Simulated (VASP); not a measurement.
Method: PBE GGA, VASP's PBE PAW potentials (set 64) (plane waves; VASP).

The input files of a VASP run:

KPOINTS:
```
Automatic mesh
0
Gamma
2 2 1
0 0 0
```

**POSCAR**
```
La
1
    3.7609530000     0.0000000000     0.0000000000
   -1.8804760000     3.2570800000     0.0000000000
    0.0000000000     0.0000000000    23.1593000000
La
4
Direct
  0.3258030000   0.6679990000   0.3014200000
  0.6671710000   0.3355250000   0.4340100000
  0.3255570000   0.6639070000   0.5661230000
  0.6814700000   0.3325690000   0.6984470000
```

### INCAR
```
SYSTEM  =  La
PREC  =  Accurate; ENCUT  =  150; LREAL  =  .False.
LASPH  =  .True.
EDIFF  =  1E-6; NELM  =  100; ALGO  =  Normal
LMAXMIX  =  6
ISMEAR  =  1; SIGMA  =  0.05
GGA  =  PE
ISIF  =  2
LWAVE  =  .False.; LCHARG  =  .False.
```

POTCAR, in this order: La (PBE.64 set). Program: vasp_std.

Output of the run:

OUTCAR:
```
 ion  position               nearest neighbor table
   1  0.326  0.668  0.301-
   2  0.667  0.336  0.434-
   3  0.326  0.664  0.566-
   4  0.681  0.333  0.698-
  LATTYP: Found a hexagonal cell.
 ALAT       =     3.7609530000
 C/A-ratio  =     6.1578275506
 Subroutine PRICEL returns:
 Original cell was already a primitive cell.
 Subroutine GETGRP returns: Found  1 space group operations
The static configuration has the point symmetry C_1 .
The dynamic configuration has the point symmetry C_1 .
 Subroutine INISYM returns: Found  1 space group operations
 Subroutine IBZKPT returns following result:
 Found      4 irreducible k-points:

 Following reciprocal coordinates:
            Coordinates               Weight
  0.000000  0.000000  0.000000      1.000000
  0.500000  0.000000  0.000000      1.000000
  0.000000  0.500000  0.000000      1.000000
  0.500000  0.500000  0.000000      1.000000
   k-points           NKPTS =      4   k-points in BZ     NKDIM =      4   number of bands    NBANDS=     26
   number of dos      NEDOS =    301   number of ions     NIONS =      4
   total plane-waves  NPLWV =  24576
   dimension x,y,z NGX =    16 NGY =   16 NGZ =   96
   dimension x,y,z NGXF=    32 NGYF=   32 NGZF=  192
   ions per type =               4
   PREC   = accura    normal or accurate (medium, high low for compatibility)
   ISTART =      0    job   : 0-new  1-cont  2-samecut
   ICHARG =      2    charge: 1-file 2-atom 10-const
   ISPIN  =      1    spin polarized calculation?
   LNONCOLLINEAR =      F non collinear calculations
   LSORBIT =      F    spin-orbit coupling
   INIWAV =      1    electr: 0-lowe 1-rand  2-diag
   ENCUT  =  150.0 eV  11.02 Ry    3.32 a.u.   3.76  3.76 23.13*2*pi/ulx,y,z
   NELM   =    100;   NELMIN=  2; NELMDL= -5     # of ELM steps
   EDIFF  = 0.1E-05   stopping-criterion for ELM
   LREAL  =      F    real-space projection
...
```

OSZICAR:
```
       N       E                     dE             d eps       ncg     rms          rms(c)
DAV:   1     0.412326900926E+03    0.41233E+03   -0.10147E+04   232   0.587E+02
DAV:   2     0.424720639271E+02   -0.36985E+03   -0.36681E+03   304   0.283E+02
DAV:   3    -0.211692888293E+02   -0.63641E+02   -0.62772E+02   336   0.119E+02
DAV:   4    -0.248498626018E+02   -0.36806E+01   -0.36652E+01   344   0.282E+01
DAV:   5    -0.250356159024E+02   -0.18575E+00   -0.18564E+00   392   0.619E+00    0.894E+00
DAV:   6    -0.233778263500E+02    0.16578E+01   -0.11699E+01   288   0.101E+01    0.561E+00
DAV:   7    -0.230552021383E+02    0.32262E+00   -0.30881E+00   288   0.581E+00    0.274E+00
DAV:   8    -0.228260445862E+02    0.22916E+00   -0.14174E+00   264   0.379E+00    0.643E-01
DAV:   9    -0.228288435905E+02   -0.27990E-02   -0.40477E-01   304   0.229E+00    0.540E-01
DAV:  10    -0.228100317352E+02    0.18812E-01   -0.18746E-01   352   0.145E+00    0.250E-01
DAV:  11    -0.228046172568E+02    0.54145E-02   -0.19568E-02   312   0.521E-01    0.173E-01
DAV:  12    -0.228007184321E+02    0.38988E-02   -0.17803E-02   312   0.363E-01    0.102E-01
DAV:  13    -0.227997374617E+02    0.98097E-03   -0.36130E-03   296   0.248E-01    0.675E-02
DAV:  14    -0.228002986104E+02   -0.56115E-03   -0.27661E-03   256   0.144E-01    0.435E-02
DAV:  15    -0.228005928854E+02   -0.29428E-03   -0.61646E-04   224   0.942E-02    0.269E-02
DAV:  16    -0.228012349269E+02   -0.64204E-03   -0.49767E-04   280   0.721E-02    0.163E-02
DAV:  17    -0.228017553284E+02   -0.52040E-03   -0.20517E-04   256   0.440E-02    0.115E-02
DAV:  18    -0.228021541149E+02   -0.39879E-03   -0.10466E-04   256   0.330E-02    0.575E-03
DAV:  19    -0.228023336090E+02   -0.17949E-03   -0.30360E-05   224   0.190E-02    0.265E-03
DAV:  20    -0.228023866906E+02   -0.53082E-04   -0.52315E-06   192   0.914E-03    0.127E-03
DAV:  21    -0.228023966337E+02   -0.99431E-05   -0.96326E-07   160   0.565E-03    0.542E-04
DAV:  22    -0.228023993151E+02   -0.26814E-05   -0.31095E-07   144   0.335E-03    0.247E-04
DAV:  23    -0.228023996925E+02   -0.37747E-06   -0.74590E-08   152   0.237E-03
   1 F= -.22802400E+02 E0= -.22799600E+02  d E =-.839860E-02
```

**OUTCAR**
```
------------------------ aborting loop because EDIFF is reached ----------------------------------------
  FORCE on cell =-STRESS in cart. coord.  units (eV):
  Direction    XX          YY          ZZ          XY          YZ          ZX
  --------------------------------------------------------------------------------------
  Total      -23.0298377    -23.0287808     -7.1193852      0.1257321     -0.0910604      0.0627180
  in kB     -130.0617818   -130.0558128    -40.2069669      0.7100762     -0.5142669      0.3542022
  external PRESSURE =    -100.1081872 kB  Pullay stress =       0.0000000 kB
  volume of cell :      283.70
      direct lattice vectors                 reciprocal lattice vectors
     3.760953000  0.000000000  0.000000000     0.265890055  0.153511694  0.000000000
    -1.880476000  3.257080000  0.000000000     0.000000000  0.307023469  0.000000000
     0.000000000  0.000000000 23.159300000     0.000000000  0.000000000  0.043179198
 POSITION                                       TOTAL-FORCE (eV/Angst)
 -----------------------------------------------------------------------------------
     -0.03083      2.17573      6.98068        -0.011883      0.011259     -0.034315
      1.87825      1.09283     10.05137        -0.019365     -0.002989     -0.284969
     -0.02406      2.16240     13.11101         0.037188      0.009042      0.266510
      1.93759      1.08320     16.17554        -0.005940     -0.017312      0.052774
 -----------------------------------------------------------------------------------
    total drift:                                0.003203     -0.000075     -0.000899
  FREE ENERGIE OF THE ION-ELECTRON SYSTEM (eV)
  ---------------------------------------------------
  free  energy   TOTEN  =       -22.8023996925 eV

  energy  without entropy=      -22.7940010955  energy(sigma->0) =      -22.79960016
```
(Selected blocks of OUTCAR.)

The 2×2×1 mesh is too coarse for a metal and the cut-off of 150 eV is low, so the energy, forces and stress aren't converged in these settings, although the SCF cycle is. At this cut-off the stress also carries a Pulay error, which pulls relaxed volumes low. The cell holds a wide vacuum, so values per volume refer to the whole cell.

The cell is a hypothetical four-layer slab of La with vacuum, its atoms slightly displaced from their ideal sites.
